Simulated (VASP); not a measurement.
# KHf₂BiO₆: molecular dynamics at constant energy

KHf₂BiO₆, Fm-3m (no. 225), 10 atoms in the cell. PBE, molecular dynamics; PAW potentials Bi, Hf, K_pv, O (PBE set).

Ensemble: NVE; Starting temperature (K): 1000.

## Input

INCAR:
```
GGA = PE
PREC = Normal
ENCUT = 400
EDIFF = 1E-6
NELMIN = 4
NELM = 60
ALGO = Normal
LREAL = Auto
LASPH = True
ISMEAR = 0
SIGMA = 0.05
ISYM = 0
LWAVE = False
LCHARG = False
IBRION = 0
NSW = 60
POTIM = 1.0
TEBEG = 1000
ISIF = 2
RANDOM_SEED = 94187 0 0
MDALGO = 1
ANDERSEN_PROB = 0.0
KPAR = 2
```

KPOINTS:
```
k-points
0
Monkhorst-Pack
  2 2 2
```

POSCAR:
```
KHf2BiO6
1.0
    0.0000000000      4.1312347400      4.1312347400
    4.1312347400      0.0000000000      4.1312347400
    4.1312347400      4.1312347400      0.0000000000
Bi Hf K O
1 2 1 6
Direct
    0.0000000000      0.0000000000      0.0000000000
    0.7500000000      0.7500000000      0.7500000000
    0.2500000000      0.2500000000      0.2500000000
    0.5000000000      0.5000000000      0.5000000000
    0.0000000000      0.5000000000      0.0000000000
    0.5000000000      0.0000000000      0.5000000000
    0.5000000000      0.0000000000      0.0000000000
    0.0000000000      0.5000000000      0.5000000000
    0.0000000000      0.0000000000      0.5000000000
    0.5000000000      0.5000000000      0.0000000000
```

Commands:
```
cat potpaw_PBE.64/Bi/POTCAR potpaw_PBE.64/Hf/POTCAR potpaw_PBE.64/K_pv/POTCAR potpaw_PBE.64/O/POTCAR > POTCAR
mpirun -np 2 vasp_std > vasp.out
```

## Result

- Spread of the conserved energy (meV/atom): 0.15
- Rise of the mean potential energy above the start (meV/atom): -2.8
- Mean temperature (K): 1025
- Electronic steps per ionic step after the first: 4.5

Course of the run:

| Time (fs) | Temperature (K) | Potential energy less the first (meV/atom) | Conserved energy less the first (meV/atom) |
|---|---|---|---|
| 1 | 1000 | 0.0 | 0.00 |
| 6 | 917 | 9.7 | 0.04 |
| 10 | 794 | 24.1 | 0.09 |
| 15 | 723 | 32.3 | 0.12 |
| 19 | 796 | 23.9 | 0.12 |
| 24 | 992 | 1.0 | 0.08 |
| 28 | 1146 | -16.9 | 0.06 |
| 33 | 1260 | -30.2 | 0.06 |
| 37 | 1285 | -33.1 | 0.08 |
| 42 | 1247 | -28.7 | 0.09 |
| 46 | 1167 | -19.3 | 0.10 |
| 51 | 1036 | -4.1 | 0.12 |
| 55 | 972 | 3.5 | 0.15 |
| 60 | 999 | 0.2 | 0.14 |

REPORT:
```
MDALGO =   1
         ANDERSEN_PROB =  0.00000000
               SCALING =       0
                 CNEXP =     9.000   14.000
           RANDOM_SEED =             94187                0                0

   original number of atomic DOF:         27
   number of independent constraints:      0
   number of active DOF:                  27

========================================
         MD step No.       1
========================================

  Atomic velocities initialized by STEP_tb

  >Energies
                    E_tot             E_pot             E_kin               EPS                ES
   e_b>   -0.78976379E+02   -0.80139726E+02    0.11633466E+01    0.00000000E+00    0.00000000E+00

  >Temperature
               T_sim     T_inst
   tmprt>   1000.000   1000.000

  >Thermostat, num. of collisions:                0

           RANDOM_SEED =             94187              120                0

[... steps left out ...]

========================================
         MD step No.      60
========================================

  >Energies
                    E_tot             E_pot             E_kin               EPS                ES
   e_b>   -0.78974994E+02   -0.80137322E+02    0.11623275E+01    0.00000000E+00    0.00000000E+00

  >Temperature
               T_sim     T_inst
   tmprt>   1000.000    999.124

  >Thermostat, num. of collisions:                0

           RANDOM_SEED =             94187             3660                0
```

OSZICAR:
```
N       E                     dE             d eps       ncg     rms          rms(c)
DAV:   1     0.353471678771E+03    0.35347E+03   -0.23604E+04  1088   0.123E+03
DAV:   2    -0.674631259629E+02   -0.42093E+03   -0.41317E+03  1466   0.312E+02
DAV:   3    -0.972844223048E+02   -0.29821E+02   -0.29725E+02  1286   0.936E+01
DAV:   4    -0.976797982752E+02   -0.39538E+00   -0.39486E+00  1328   0.112E+01
DAV:   5    -0.976877568844E+02   -0.79586E-02   -0.79574E-02  1516   0.141E+00    0.413E+01
DAV:   6    -0.809958048196E+02    0.16692E+02   -0.87757E+01  1122   0.438E+01    0.207E+01
DAV:   7    -0.804064075735E+02    0.58940E+00   -0.57231E+00  1290   0.113E+01    0.110E+01
DAV:   8    -0.801374562278E+02    0.26895E+00   -0.56541E-01  1132   0.459E+00    0.897E-01
DAV:   9    -0.801396543002E+02   -0.21981E-02   -0.82528E-02  1338   0.105E+00    0.449E-01
DAV:  10    -0.801395546398E+02    0.99660E-04   -0.37351E-03  1296   0.294E-01    0.257E-01
DAV:  11    -0.801397017146E+02   -0.14707E-03   -0.53830E-04  1376   0.109E-01    0.120E-01
DAV:  12    -0.801397214707E+02   -0.19756E-04   -0.37373E-04  1428   0.957E-02    0.171E-02
[... left out ...]
     59 T=   985. E= -.78974951E+02 F= -.80120827E+02 E0= -.80120827E+02  EK= 0.11459E+01 SP= 0.00E+00 SK= 0.00E+00
[... last step whole ...]
       N       E                     dE             d eps       ncg     rms          rms(c)
DAV:   1    -0.801371893656E+02   -0.16362E-01   -0.13237E-02  1374   0.274E+00    0.195E-02
DAV:   2    -0.801373332195E+02   -0.14385E-03   -0.16687E-03  1120   0.274E-01    0.245E-02
DAV:   3    -0.801373264260E+02    0.67935E-05   -0.27367E-05  1340   0.385E-02    0.202E-02
DAV:   4    -0.801373226880E+02    0.37380E-05   -0.12081E-05  1254   0.219E-02    0.123E-02
DAV:   5    -0.801373216948E+02    0.99328E-06   -0.22144E-06   804   0.947E-03
     60 T=   999. E= -.78974994E+02 F= -.80137322E+02 E0= -.80137322E+02  EK= 0.11623E+01 SP= 0.00E+00 SK= 0.00E+00
```

Limits: 60 fs of 10 atoms are too short for converged averages; the cell is only 4.8 Å across, so each atom moves in step with near copies of itself.

VASP 6.6.1 took 373 s on 2 cores (Intel Xeon 6975P-C (Granite Rapids)), a shared host.
